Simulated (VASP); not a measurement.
Calculation: LDA (Ceperley-Alder, Perdew-Zunger), VASP's LDA PAW potentials (set 64) (plane waves; VASP).

A VASP calculation is set up with these files.

**POSCAR**
```
Au
1
    0.0000000000     8.0496297472     8.0496297472
    8.0496297472     0.0000000000     8.0496297472
    8.0496297472     8.0496297472     0.0000000000
Au
64
Direct
  0.0000000000   0.0000000000   0.0000000000
  0.0000000000   0.0000000000   0.2500000000
  0.0000000000   0.0000000000   0.5000000000
  0.0000000000   0.0000000000   0.7500000000
  0.0000000000   0.2500000000   0.0000000000
  0.0000000000   0.2500000000   0.2500000000
  0.0000000000   0.2500000000   0.5000000000
  0.0000000000   0.2500000000   0.7500000000
  0.0000000000   0.5000000000   0.0000000000
  0.0000000000   0.5000000000   0.2500000000
  0.0000000000   0.5000000000   0.5000000000
  0.0000000000   0.5000000000   0.7500000000
  0.0000000000   0.7500000000   0.0000000000
  0.0000000000   0.7500000000   0.2500000000
  0.0000000000   0.7500000000   0.5000000000
  0.0000000000   0.7500000000   0.7500000000
  0.2500000000   0.0000000000   0.0000000000
  0.2500000000   0.0000000000   0.2500000000
  0.2500000000   0.0000000000   0.5000000000
  0.2500000000   0.0000000000   0.7500000000
  0.2500000000   0.2500000000   0.0000000000
  0.2500000000   0.2500000000   0.2500000000
  0.2500000000   0.2500000000   0.5000000000
  0.2500000000   0.2500000000   0.7500000000
  0.2500000000   0.5000000000   0.0000000000
  0.2500000000   0.5000000000   0.2500000000
  0.2500000000   0.5000000000   0.5000000000
  0.2500000000   0.5000000000   0.7500000000
  0.2500000000   0.7500000000   0.0000000000
  0.2500000000   0.7500000000   0.2500000000
  0.2500000000   0.7500000000   0.5000000000
  0.2500000000   0.7500000000   0.7500000000
  0.5000000000   0.0000000000   0.0000000000
  0.5000000000   0.0000000000   0.2500000000
  0.5000000000   0.0000000000   0.5000000000
  0.5000000000   0.0000000000   0.7500000000
  0.5000000000   0.2500000000   0.0000000000
  0.5000000000   0.2500000000   0.2500000000
  0.5000000000   0.2500000000   0.5000000000
  0.5000000000   0.2500000000   0.7500000000
  0.5000000000   0.5000000000   0.0000000000
  0.5000000000   0.5000000000   0.2500000000
  0.5000000000   0.5000000000   0.5000000000
  0.5000000000   0.5000000000   0.7500000000
  0.5000000000   0.7500000000   0.0000000000
  0.5000000000   0.7500000000   0.2500000000
  0.5000000000   0.7500000000   0.5000000000
  0.5000000000   0.7500000000   0.7500000000
  0.7500000000   0.0000000000   0.0000000000
  0.7500000000   0.0000000000   0.2500000000
  0.7500000000   0.0000000000   0.5000000000
  0.7500000000   0.0000000000   0.7500000000
  0.7500000000   0.2500000000   0.0000000000
  0.7500000000   0.2500000000   0.2500000000
  0.7500000000   0.2500000000   0.5000000000
  0.7500000000   0.2500000000   0.7500000000
  0.7500000000   0.5000000000   0.0000000000
  0.7500000000   0.5000000000   0.2500000000
  0.7500000000   0.5000000000   0.5000000000
  0.7500000000   0.5000000000   0.7500000000
  0.7500000000   0.7500000000   0.0000000000
  0.7500000000   0.7500000000   0.2500000000
  0.7500000000   0.7500000000   0.5000000000
  0.7500000000   0.7500000000   0.7500000000
```

**INCAR**
```
SYSTEM = Au
PREC = Accurate
ENCUT = 400
EDIFF = 1E-7
NELM = 100
ALGO = Normal
LREAL = .FALSE.
LASPH = .TRUE.
ISMEAR = 1
SIGMA = 0.1
LMAXMIX = 6
LWAVE = .FALSE.
LCHARG = .FALSE.
IBRION = 6
NFREE = 2
POTIM = 0.015
NSW = 1
ISIF = 2
LPHON_DISPERSION = .TRUE.
```

### KPOINTS
```
Automatic mesh
0
gamma
 3 3 3
```

**QPOINTS**
```
k-points along high-symmetry lines
13
Line-mode
Cartesian
  0.000000   0.000000   0.000000 ! GAMMA
  0.000000   0.248459   0.000000 ! X

  0.000000   0.248459   0.000000 ! X
  0.062115   0.248459   0.062115 ! U

  0.186344   0.186344  -0.000000 ! K
  0.000000   0.000000   0.000000 ! GAMMA

  0.000000   0.000000   0.000000 ! GAMMA
  0.124229   0.124229   0.124229 ! L

  0.124229   0.124229   0.124229 ! L
  0.124229   0.248459  -0.000000 ! W

  0.124229   0.248459  -0.000000 ! W
  0.000000   0.248459   0.000000 ! X
```

POTCAR, in this order: Au (LDA.64 set). Program: vasp_std.

What VASP printed:

File OUTCAR:
```
 ion  position               nearest neighbor table
   1  0.000  0.000  0.000-   2 2.85   4 2.85   5 2.85   8 2.85  13 2.85  14 2.85  17 2.85  20 2.85
                            29 2.85  49 2.85  50 2.85  53 2.85
   2  0.000  0.000  0.250-   1 2.85   3 2.85   5 2.85   6 2.85  14 2.85  15 2.85  17 2.85  18 2.85
                            30 2.85  50 2.85  51 2.85  54 2.85
   3  0.000  0.000  0.500-   2 2.85   4 2.85   6 2.85   7 2.85  15 2.85  16 2.85  18 2.85  19 2.85
                            31 2.85  51 2.85  52 2.85  55 2.85
   4  0.000  0.000  0.750-   1 2.85   3 2.85   7 2.85   8 2.85  13 2.85  16 2.85  19 2.85  20 2.85
                            32 2.85  49 2.85  52 2.85  56 2.85
   5  0.000  0.250  0.000-   1 2.85   2 2.85   6 2.85   8 2.85   9 2.85  12 2.85  17 2.85  21 2.85
                            24 2.85  53 2.85  54 2.85  57 2.85
   6  0.000  0.250  0.250-   2 2.85   3 2.85   5 2.85   7 2.85   9 2.85  10 2.85  18 2.85  21 2.85
                            22 2.85  54 2.85  55 2.85  58 2.85
   7  0.000  0.250  0.500-   3 2.85   4 2.85   6 2.85   8 2.85  10 2.85  11 2.85  19 2.85  22 2.85
                            23 2.85  55 2.85  56 2.85  59 2.85
   8  0.000  0.250  0.750-   1 2.85   4 2.85   5 2.85   7 2.85  11 2.85  12 2.85  20 2.85  23 2.85
                            24 2.85  53 2.85  56 2.85  60 2.85
   9  0.000  0.500  0.000-   5 2.85   6 2.85  10 2.85  12 2.85  13 2.85  16 2.85  21 2.85  25 2.85
                            28 2.85  57 2.85  58 2.85  61 2.85
  10  0.000  0.500  0.250-   6 2.85   7 2.85   9 2.85  11 2.85  13 2.85  14 2.85  22 2.85  25 2.85
                            26 2.85  58 2.85  59 2.85  62 2.85
  11  0.000  0.500  0.500-   7 2.85   8 2.85  10 2.85  12 2.85  14 2.85  15 2.85  23 2.85  26 2.85
                            27 2.85  59 2.85  60 2.85  63 2.85
  12  0.000  0.500  0.750-   5 2.85   8 2.85   9 2.85  11 2.85  15 2.85  16 2.85  24 2.85  27 2.85
                            28 2.85  57 2.85  60 2.85  64 2.85
...
```

OSZICAR:
```
       N       E                     dE             d eps       ncg     rms          rms(c)
DAV:   1     0.442719960918E+04    0.44272E+04   -0.30984E+05  3384   0.133E+03
DAV:   2    -0.112929414503E+03   -0.45401E+04   -0.43158E+04  3608   0.335E+02
DAV:   3    -0.301830462642E+03   -0.18890E+03   -0.18253E+03  3600   0.650E+01
DAV:   4    -0.304575676492E+03   -0.27452E+01   -0.27267E+01  3594   0.760E+00
DAV:   5    -0.304610365703E+03   -0.34689E-01   -0.34635E-01  3610   0.827E-01    0.887E+01
DAV:   6    -0.285571022739E+03    0.19039E+02   -0.46526E+01  3484   0.128E+01    0.539E+01
DAV:   7    -0.283969343977E+03    0.16017E+01   -0.83463E+00  3500   0.517E+00    0.143E+01
DAV:   8    -0.283662671378E+03    0.30667E+00   -0.12630E+00  3460   0.216E+00    0.248E+00
DAV:   9    -0.283662821260E+03   -0.14988E-03   -0.52674E-03  3554   0.117E-01    0.107E-01
DAV:  10    -0.283662946536E+03   -0.12528E-03   -0.10365E-04  3588   0.183E-02    0.372E-02
DAV:  11    -0.283662946510E+03    0.26361E-07   -0.40356E-05  3516   0.117E-02    0.653E-03
DAV:  12    -0.283662946584E+03   -0.73647E-07   -0.17799E-07  2442   0.740E-04
   1 F= -.28366295E+03 E0= -.28367868E+03  d E =0.471863E-01
 Found     1 degrees of freedom:
       N       E                     dE             d eps       ncg     rms          rms(c)
DAV:   1    -0.283661025608E+03    0.19209E-02   -0.14408E+00  5124   0.154E+00    0.120E-01
DAV:   2    -0.283662159155E+03   -0.11335E-02   -0.11420E-02  5288   0.188E-01    0.761E-02
DAV:   3    -0.283662083551E+03    0.75604E-04   -0.22745E-04  5304   0.230E-02    0.544E-02
DAV:   4    -0.283662051060E+03    0.32491E-04   -0.24790E-04  5264   0.215E-02    0.145E-02
DAV:   5    -0.283662047711E+03    0.33493E-05   -0.88989E-06  5272   0.107E-02    0.891E-03
DAV:   6    -0.283662046434E+03    0.12769E-05   -0.27345E-06  5264   0.345E-03    0.384E-03
DAV:   7    -0.283662046057E+03    0.37692E-06   -0.18351E-06  5232   0.179E-03    0.689E-04
DAV:   8    -0.283662046057E+03   -0.21100E-09   -0.57156E-08  2952   0.534E-04
   2 F= -.28366205E+03 E0= -.28367777E+03  d E =0.471779E-01
       N       E                     dE             d eps       ncg     rms          rms(c)
DAV:   1    -0.283658487453E+03    0.35586E-02   -0.51282E+00  5064   0.273E+00    0.234E-01
DAV:   2    -0.283662438825E+03   -0.39514E-02   -0.39998E-02  5282   0.352E-01    0.150E-01
DAV:   3    -0.283662156563E+03    0.28226E-03   -0.85515E-04  5314   0.442E-02    0.101E-01
DAV:   4    -0.283662067531E+03    0.89032E-04   -0.81087E-04  5250   0.388E-02    0.277E-02
DAV:   5    -0.283662052119E+03    0.15412E-04   -0.35964E-05  5272   0.188E-02    0.163E-02
DAV:   6    -0.283662047152E+03    0.49662E-05   -0.11784E-05  5242   0.651E-03    0.651E-03
DAV:   7    -0.283662046055E+03    0.10975E-05   -0.56202E-06  5296   0.312E-03    0.118E-03
DAV:   8    -0.283662046057E+03   -0.21391E-08   -0.15920E-07  3642   0.892E-04
   3 F= -.28366205E+03 E0= -.28367777E+03  d E =0.471779E-01
```

File OUTCAR:
```
------------------------ aborting loop because EDIFF is reached ----------------------------------------
  FORCE on cell =-STRESS in cart. coord.  units (eV):
  Direction    XX          YY          ZZ          XY          YZ          ZX
  --------------------------------------------------------------------------------------
  Total       25.3149462     25.3145082     25.3145082      0.0000000      0.0000000      0.0000000
  in kB       38.8803244     38.8796517     38.8796517      0.0000000      0.0000000      0.0000000
  external PRESSURE =      38.8798760 kB  Pullay stress =       0.0000000 kB
  volume of cell :     1043.18
      direct lattice vectors                 reciprocal lattice vectors
     0.000000000  8.049629747  8.049629747    -0.062114658  0.062114658  0.062114658
     8.049629747  0.000000000  8.049629747     0.062114658 -0.062114658  0.062114658
     8.049629747  8.049629747  0.000000000     0.062114658  0.062114658 -0.062114658
 POSITION                                       TOTAL-FORCE (eV/Angst)
 -----------------------------------------------------------------------------------
     -0.01500      0.00000      0.00000         0.120592      0.000000      0.000000
      2.01241      2.01241      0.00000        -0.017712     -0.021833      0.000000
      4.02481      4.02481      0.00000         0.001356      0.001572      0.000000
      6.03722      6.03722      0.00000        -0.018563     -0.023007      0.000000
      2.01241      0.00000      2.01241        -0.017712      0.000000     -0.021833
      4.02481      2.01241      2.01241        -0.000362     -0.000069     -0.000069
      6.03722      4.02481      2.01241        -0.000091     -0.000074      0.000186
      8.04963      6.03722      2.01241         0.007247      0.000040     -0.000040
      4.02481      0.00000      4.02481         0.001356      0.000000      0.001572
      6.03722      2.01241      4.02481        -0.000091      0.000186     -0.000074
      8.04963      4.02481      4.02481        -0.000227      0.000000      0.000000
     10.06204      6.03722      4.02481        -0.000092      0.000185     -0.000068
      6.03722      0.00000      6.03722        -0.018563      0.000000     -0.023007
      8.04963      2.01241      6.03722         0.007247     -0.000040      0.000040
     10.06204      4.02481      6.03722        -0.000092     -0.000068      0.000185
     12.07444      6.03722      6.03722        -0.000340     -0.000073     -0.000073
      0.00000      2.01241      2.01241         0.007247     -0.000040     -0.000040
      2.01241      4.02481      2.01241        -0.000092     -0.000068     -0.000185
      4.02481      6.03722      2.01241        -0.000340     -0.000073      0.000073
      6.03722      8.04963      2.01241        -0.018563      0.000000      0.023007
      2.01241      2.01241      4.02481        -0.000092     -0.000185     -0.000068
      4.02481      4.02481      4.02481        -0.000206     -0.000000      0.000000
      6.03722      6.03722      4.02481        -0.000091     -0.000186      0.000074
      8.04963      8.04963      4.02481         0.000755      0.000000     -0.000017
      4.02481      2.01241      6.03722        -0.000340      0.000073     -0.000073
      6.03722      4.02481      6.03722        -0.000091      0.000074     -0.000186
      8.04963      6.03722      6.03722        -0.000299      0.000003      0.000003
     10.06204      8.04963      6.03722        -0.000093      0.000000      0.000044
      6.03722      2.01241      8.04963        -0.018563      0.023007      0.000000
      8.04963      4.02481      8.04963         0.000755     -0.000017      0.000000
     10.06204      6.03722      8.04963        -0.000093      0.000044      0.000000
     12.07444      8.04963      8.04963        -0.004422      0.000000      0.000000
      0.00000      4.02481      4.02481        -0.000227      0.000000      0.000000
      2.01241      6.03722      4.02481        -0.000092      0.000185      0.000068
      4.02481      8.04963      4.02481         0.001356      0.000000     -0.001572
      6.03722     10.06204      4.02481        -0.000091      0.000186      0.000074
      2.01241      4.02481      6.03722        -0.000092      0.000068      0.000185
      4.02481      6.03722      6.03722        -0.000362      0.000069      0.000069
      6.03722      8.04963      6.03722        -0.000088      0.000000     -0.000055
      8.04963     10.06204      6.03722        -0.000299     -0.000003      0.000003
      4.02481      4.02481      8.04963         0.001356     -0.001572      0.000000
      6.03722      6.03722      8.04963        -0.000088     -0.000055      0.000000
      8.04963      8.04963      8.04963         0.002886      0.000000      0.000000
     10.06204     10.06204      8.04963        -0.000093     -0.000044      0.000000
      6.03722      4.02481     10.06204        -0.000091      0.000074      0.000186
      8.04963      6.03722     10.06204        -0.000299      0.000003     -0.000003
     10.06204      8.04963     10.06204        -0.000093      0.000000     -0.000044
     12.07444     10.06204     10.06204        -0.000340      0.000073      0.000073
      0.00000      6.03722      6.03722         0.007247      0.000040      0.000040
      2.01241      8.04963      6.03722        -0.017712      0.000000      0.021833
      4.02481     10.06204      6.03722        -0.000362     -0.000069      0.000069
      6.03722     12.07444      6.03722        -0.000091     -0.000074     -0.000186
      2.01241      6.03722      8.04963        -0.017712      0.021833      0.000000
      4.02481      8.04963      8.04963        -0.004332      0.000000      0.000000
      6.03722     10.06204      8.04963        -0.000088      0.000055      0.000000
      8.04963     12.07444      8.04963         0.000755      0.000017      0.000000
      4.02481      6.03722     10.06204        -0.000362      0.000069     -0.000069
      6.03722      8.04963     10.06204        -0.000088      0.000000      0.000055
      8.04963     10.06204     10.06204        -0.000299     -0.000003     -0.000003
     10.06204     12.07444     10.06204        -0.000092      0.000068     -0.000185
      6.03722      6.03722     12.07444        -0.000091     -0.000186     -0.000074
      8.04963      8.04963     12.07444         0.000755      0.000000      0.000017
     10.06204     10.06204     12.07444        -0.000092     -0.000185      0.000068
     12.07444     12.07444     12.07444        -0.000206      0.000000      0.000000
 -----------------------------------------------------------------------------------
    total drift:                                0.000639     -0.000000     -0.000000
  FREE ENERGIE OF THE ION-ELECTRON SYSTEM (eV)
  ---------------------------------------------------
  free  energy   TOTEN  =      -283.6620460571 eV

  energy  without entropy=     -283.7092239357  energy(sigma->0) =     -283.67777202
```
(Selected blocks of OUTCAR.)

The cell is a supercell, built from Au (fcc).
